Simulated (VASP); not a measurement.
# RbSeBr3 (P6_3/mmc) in VASP: single point with PBEsol

Aim: the single point of RbSeBr3 with PBEsol.

All numbers are computed with VASP 6.6.1; they aren't measurements. Logs are shortened: lines on timing, memory, paths and dates and some standing lists are left out, and cuts for length are marked.

### 1 The cell of the first run

It takes space group P6_3/mmc (No. 194, hexagonal). The conventional cell has a = 7.666 Å, b = 7.666 Å, c = 5.838 Å, α = 90.00°, β = 90.00°, γ = 120.00°. Rb (site symmetry -6m2) has 12 Br at 3.50 to 3.84 Å and 6 Se at 4.66 Å within 4.7 Å. Within 3.8 Å of Se (site symmetry -3m) lie 6 Br at 2.89 Å and 2 Se at 2.92 Å. Br (site symmetry mm2) has 2 Se at 2.89 Å and 6 Br at 3.34 to 3.84 Å and 4 Rb at 3.50 to 3.84 Å within 3.9 Å.

### 2 Single point, PBEsol

The input, INCAR:

```
ALGO = Normal
EDIFF = 1E-6
ENCUT = 500
GGA = PS
GGA_COMPAT = False
ISIF = 2
ISMEAR = -1
LASPH = True
LCHARG = True
LELF = True
LREAL = False
LVHAR = True
LWAVE = False
NBANDS = 47
NELM = 120
PREC = Accurate
SIGMA = 0.03
```

The input, KPOINTS:

```
k-points
0
Gamma
  6 6 6
```

The input, POSCAR:

```
RbSeBr3
1.0
    7.6664981061      0.0000000029      0.0000000000
   -3.8332490556      6.6393821165      0.0000000000
    0.0000000000      0.0000000000      5.8375012267
Rb Se Br
2 2 6
Direct
    0.6666666667      0.3333333333      0.2500000000
    0.3333333333      0.6666666667      0.7500000000
    0.0000000000      0.0000000000      0.5000000000
    0.0000000000      0.0000000000      0.0000000000
    0.3760183870      0.1880091935      0.7500000000
    0.6239816130      0.8119908065      0.2500000000
    0.8119908065      0.1880091935      0.7500000000
    0.1880091935      0.8119908065      0.2500000000
    0.8119908065      0.6239816130      0.7500000000
    0.1880091935      0.3760183870      0.2500000000
```

Potentials or basis: VASP PAW PBE potentials, release 64 (Rb_sv, Se, Br).

Command:

```bash
cat potpaw_PBE.64/Rb_sv/POTCAR potpaw_PBE.64/Se/POTCAR potpaw_PBE.64/Br/POTCAR > POTCAR
mpirun -np 1 vasp_std > vasp.out
```

OUTCAR:

```text
EDIFF = 1E-6
   ENCUT = 500
   GGA = PS
   ISIF = 2
   ISMEAR = -1
   LASPH = True
   LREAL = False
   NELM = 120
   PREC = Accurate

 ion  position               nearest neighbor table
   1  0.667  0.333  0.250-   7 3.50   7 3.50   5 3.50   5 3.50   9 3.50   9 3.50  10 3.84   6 3.84
                             8 3.84   8 3.84  10 3.84   6 3.84   2 5.30   2 5.30   2 5.30   2 5.30
   2  0.333  0.667  0.750-   8 3.50   8 3.50   6 3.50   6 3.50  10 3.50  10 3.50   9 3.84   5 3.84
                             7 3.84   7 3.84   9 3.84   5 3.84   1 5.30   1 5.30   1 5.30   1 5.30
   3  0.000  0.000  0.500-
   4  0.000  0.000  0.000-
   5  0.376  0.188  0.750-   1 3.50   1 3.50   2 3.84   2 3.84
   6  0.624  0.812  0.250-   2 3.50   2 3.50   1 3.84   1 3.84
   7  0.812  0.188  0.750-   1 3.50   1 3.50   2 3.84   2 3.84
   8  0.188  0.812  0.250-   2 3.50   2 3.50   1 3.84   1 3.84
   9  0.812  0.624  0.750-   1 3.50   1 3.50   2 3.84   2 3.84
  10  0.188  0.376  0.250-   2 3.50   2 3.50   1 3.84   1 3.84

  LATTYP: Found a hexagonal cell.
 ALAT       =     7.6664981061
 C/A-ratio  =     0.7614299444

  Lattice vectors:

 A1 = (   7.6664981061,   0.0000000029,   0.0000000000)
 A2 = (  -3.8332490556,   6.6393821165,   0.0000000000)
 A3 = (   0.0000000000,   0.0000000000,   5.8375012267)

Analysis of symmetry for initial positions (statically):
=====================================================================
 Subroutine PRICEL returns:
 Original cell was already a primitive cell.

 Routine SETGRP: Setting up the symmetry group for a
 hexagonal supercell.

 Subroutine GETGRP returns: Found 24 space group operations
 (whereof 12 operations were pure point group operations)
 out of a pool of 24 trial point group operations.

The static configuration has the point symmetry D_3d.
 The point group associated with its full space group is D_6h.

Analysis of symmetry for dynamics (positions and initial velocities):
=====================================================================
 Subroutine PRICEL returns:
 Original cell was already a primitive cell.

 Routine SETGRP: Setting up the symmetry group for a
 hexagonal supercell.

 Subroutine GETGRP returns: Found 24 space group operations
 (whereof 12 operations were pure point group operations)
 out of a pool of 24 trial point group operations.

The dynamic configuration has the point symmetry D_3d.
 The point group associated with its full space group is D_6h.

 Subroutine INISYM returns: Found 24 space group operations
 (whereof 12 operations are pure point group operations),
 and found     1 'primitive' translations

----------------------------------------------------------------------------------------

                                     Primitive cell

  volume of cell :     297.1335

  direct lattice vectors                    reciprocal lattice vectors
     7.666498106  0.000000003  0.000000000     0.130437650  0.075308213  0.000000000
    -3.833249056  6.639382117  0.000000000    -0.000000000  0.150616425  0.000000000
     0.000000000  0.000000000  5.837501227     0.000000000  0.000000000  0.171306174

  length of vectors
     7.666498106  7.666498106  5.837501227     0.150616425  0.150616425  0.171306174

  position of ions in fractional coordinates (direct lattice)
     0.666666667  0.333333333  0.250000000
     0.333333333  0.666666667  0.750000000
     0.000000000  0.000000000  0.500000000
     0.000000000  0.000000000  0.000000000
     0.376018387  0.188009194  0.750000000
     0.623981613  0.811990806  0.250000000
     0.811990806  0.188009194  0.750000000
     0.188009194  0.811990806  0.250000000
     0.811990806  0.623981613  0.750000000
     0.188009194  0.376018387  0.250000000

  ion indices of the primitive-cell ions
   primitive index   ion index
                 1           1
                 2           2
                 3           3
                 4           4
                 5           5
                 6           6
                 7           7
                 8           8
                 9           9
                10          10

----------------------------------------------------------------------------------------

 KPOINTS: k-points

Automatic generation of k-mesh.
 Grid dimensions read from file:
 generate k-points for:    6    6    6

 Generating k-lattice:

  Cartesian coordinates                     Fractional coordinates (reciprocal lattice)
     0.021739608  0.012551369  0.000000000     0.166666667  0.000000000  0.000000000
    -0.000000000  0.025102738  0.000000000    -0.000000000  0.166666667  0.000000000
     0.000000000  0.000000000  0.028551029     0.000000000  0.000000000  0.166666667

  Length of vectors
     0.025102738  0.025102738  0.028551029

  Shift w.r.t. Gamma in fractional coordinates (k-lattice)
     0.000000000  0.000000000  0.000000000

 Subroutine IBZKPT returns following result:
 ===========================================

 Found     28 irreducible k-points:

 Following reciprocal coordinates:
            Coordinates               Weight
  0.000000  0.000000  0.000000      1.000000
  0.166667  0.000000  0.000000      6.000000
  0.333333 -0.000000  0.000000      6.000000
  0.500000  0.000000  0.000000      3.000000
  0.166667  0.166667  0.000000      6.000000
  0.333333  0.166667  0.000000     12.000000
[... 16 lines left out ...]
  0.166667  0.000000  0.500000      6.000000
  0.333333 -0.000000  0.500000      6.000000
 [... further k-points ...]
   k-points           NKPTS =     28   k-points in BZ     NKDIM =     28   number of bands    NBANDS=     47
   number of dos      NEDOS =    301   number of ions     NIONS =     10
   total plane-waves  NPLWV = 150528
   dimension x,y,z NGX =    56 NGY =   56 NGZ =   48
   dimension x,y,z NGXF=   112 NGYF=  112 NGZF=   96
   ions per type =               2   2   6
   NGX,Y,Z   is equivalent  to a cutoff of  12.14, 12.14, 13.67 a.u.
   NGXF,Y,Z  is equivalent  to a cutoff of  24.29, 24.29, 27.34 a.u.
 SYSTEM =  unknown system
   PREC   = accura    normal or accurate (medium, high low for compatibility)
   ISTART =      0    job   : 0-new  1-cont  2-samecut
   ICHARG =      2    charge: 1-file 2-atom 10-const
   ISPIN  =      1    spin polarized calculation?
   LNONCOLLINEAR =      F non collinear calculations
   LSORBIT =      F    spin-orbit coupling
   LASPH  =      T    aspherical Exc in radial PAW
   ENCUT  =  500.0 eV  36.75 Ry    6.06 a.u.  13.98 13.98 10.64*2*pi/ulx,y,z
   NELM   =    120;   NELMIN=  2; NELMDL= -5     # of ELM steps
   EDIFF  = 0.1E-05   stopping-criterion for ELM
   LREAL  =      F    real-space projection
   EDIFFG = 0.1E-04   stopping-criterion for IOM
   NSW    =      0    number of steps for IOM
   IBRION =     -1    ionic relax: 0-MD 1-quasi-New 2-CG
   NFREE  =      0    steps in history (QN), initial steepest desc. (CG)
   ISIF   =      2    stress and relaxation
   ISYM   =      2    0-nonsym 1-usesym 2-fastsym
   POTIM  = 0.5000    time-step for ionic-motion
   TEBEG  =    0.0;   TEEND  =   0.0 temperature during run
   PSTRESS=    0.0 pullay stress
   NELECT =      72.0000    total number of electrons
   NUPDOWN=      -1.0000    fix difference up-down
   EMIN   =  10.00;   EMAX   =-10.00  energy-range for DOS
   EFERMI =   0.00;   METHOD = LEGACY
   ISMEAR =    -1;   SIGMA  =   0.03  broadening in eV -4-tet -1-fermi 0-gaus
   EFERMI_NEDOS =   21; number of points for ismear=-14 and -15
   IALGO  =     38    algorithm
   IMIX   =      4    mixing-type and parameters
     AMIX     =   0.40;   BMIX     =  1.00
     AMIX_MAG =   1.60;   BMIX_MAG =  1.00
  volume/ion in A,a.u.               =      29.71       200.52
  Fermi-wavevector in a.u.,A,eV,Ry     =   1.020630  1.928712 14.173000  1.041686
  Thomas-Fermi vector in A             =   2.154210
   LORBIT       =      0    0 simple, 1 ext, 2 COOP (PROOUT), +10 PAW based schemes
   GGA     = PS    functional components
   LHFCALC =     F    Hartree Fock is set to
   AEXX    =    0.0000 exact exchange contribution
   IVDW    =     0    specifies the selected vdW correction
   LEPSILON=     F    determine dielectric tensor
   LRPA    =     F    only Hartree local field effects (RPA)
 non-spin polarized calculation
  energy-cutoff  :      500.00
  volume of cell :      297.13
 maximum number of plane-waves:      7564
 NGX is ok and might be reduce to    56
   NGX = 27   NGY = 27   NGZ = 21

 number of electron      71.9999993 magnetization

 Free energy of the ion-electron system (eV)
  ---------------------------------------------------
  ext. energy  EPLUGINS =         0.00000000
  ---------------------------------------------------
  free energy    TOTEN  =       -25.87359103 eV

  energy without entropy =      -25.85547768  energy(sigma->0) =      -25.86453436

 E-fermi :   1.8628     XC(G=0):  -8.7615

 val. band max:        1.8548039871   @ k =   0.3333   0.1667   0.0000
 cond. band min:       1.8836436700   @ k =   0.5000   0.0000   0.0000
 fundamental gap:      0.0288396829
 Fermi energy:         1.8628456697

 k-point     1 :       0.0000    0.0000    0.0000
  band No.  band energies     occupation
      1     -24.3964      2.00000
      2     -24.3932      2.00000
      3     -14.1175      2.00000
      4     -13.0582      2.00000
      5     -12.9204      2.00000
      6     -12.9204      2.00000
[... 39 lines left out ...]
     46       7.7444      0.00000
     47       8.1096      0.00000

 k-point     2 :       0.1667    0.0000    0.0000
  band No.  band energies     occupation
      1     -24.3962      2.00000
      2     -24.3934      2.00000
      3     -14.0890      2.00000
      4     -13.0688      2.00000
      5     -12.9916      2.00000
      6     -12.9262      2.00000
[... 1092 lines left out ...]
 k-point    24 :       0.3333   -0.0000    0.5000
  band No.  band energies     occupation
      1     -24.3941      2.00000
      2     -24.3941      2.00000
      3     -13.5157      2.00000
      4     -13.5157      2.00000
      5     -13.0272      2.00000
      6     -13.0272      2.00000
[... 39 lines left out ...]
     46       7.8303      0.00000
     47       8.3449      0.00000

 [... further k-points ...]

------------------------ aborting loop because EDIFF is reached ----------------------------------------

  FORCE on cell =-STRESS in cart. coord.  units (eV):
  Direction    XX          YY          ZZ          XY          YZ          ZX
  --------------------------------------------------------------------------------------
  -------------------------------------------------------------------------------------
  Total        0.0727682      0.0727682      0.1335728     -0.0000000      0.0000000      0.0000000
  in kB        0.3923742      0.3923742      0.7202394     -0.0000000      0.0000000      0.0000000
  external PRESSURE =       0.5016626 kB  Pullay stress =       0.0000000 kB

 VOLUME and BASIS-vectors are now :
 -----------------------------------------------------------------------------
  energy-cutoff  :      500.00
  volume of cell :      297.13
      direct lattice vectors                 reciprocal lattice vectors
     7.666498106  0.000000003  0.000000000     0.130437650  0.075308213  0.000000000
    -3.833249056  6.639382117  0.000000000    -0.000000000  0.150616425  0.000000000
     0.000000000  0.000000000  5.837501227     0.000000000  0.000000000  0.171306174

 POSITION                                       TOTAL-FORCE (eV/Angst)
 -----------------------------------------------------------------------------------
      3.83325      2.21313      1.45938         0.000000     -0.000000      0.000000
     -0.00000      4.42625      4.37813         0.000000      0.000000     -0.000000
      0.00000      0.00000      2.91875         0.000000      0.000000      0.000000
      0.00000      0.00000      0.00000         0.000000      0.000000      0.000000
      2.16206      1.24826      4.37813         0.002126      0.001227      0.000000
      1.67119      5.39112      1.45938        -0.002126     -0.001227      0.000000
      5.50444      1.24826      4.37813        -0.002126      0.001227     -0.000000
     -1.67119      5.39112      1.45938         0.002126     -0.001227      0.000000
      3.83325      4.14285      4.37813         0.000000     -0.002455     -0.000000
     -0.00000      2.49653      1.45938        -0.000000      0.002455      0.000000
 -----------------------------------------------------------------------------------
    total drift:                               -0.000000      0.000000      0.000000

  FREE ENERGIE OF THE ION-ELECTRON SYSTEM (eV)
  ---------------------------------------------------
  free  energy   TOTEN  =       -25.8735910330 eV

  energy  without entropy=      -25.8554776845  energy(sigma->0) =      -25.86453436
```

Run time: 4.8 min. Hardware: 1 thread of Intel Xeon (Emerald Rapids), shared host; peak memory 0.58 GiB.

What came out:

- Free energy: -25.8736 eV
- Pressure: 0.1 GPa
- Band gap on the k mesh: zero (bands 36 and 37 overlap by 0.30 eV)

Forces in eV/Å, atoms in the order of the input:
```
Rb   0.000  0.000  0.000
Rb   0.000  0.000  0.000
Se   0.000  0.000  0.000
Se   0.000  0.000  0.000
Br   0.002  0.001  0.000
Br  -0.002 -0.001  0.000
Br  -0.002  0.001  0.000
Br   0.002 -0.001  0.000
Br   0.000 -0.002  0.000
Br   0.000  0.002  0.000
```

Caveat: the PAW data sets were made with another functional, which shifts forces and pressure a little.

The gap in the log of VASP goes by the Fermi energy; the results here count the filled bands.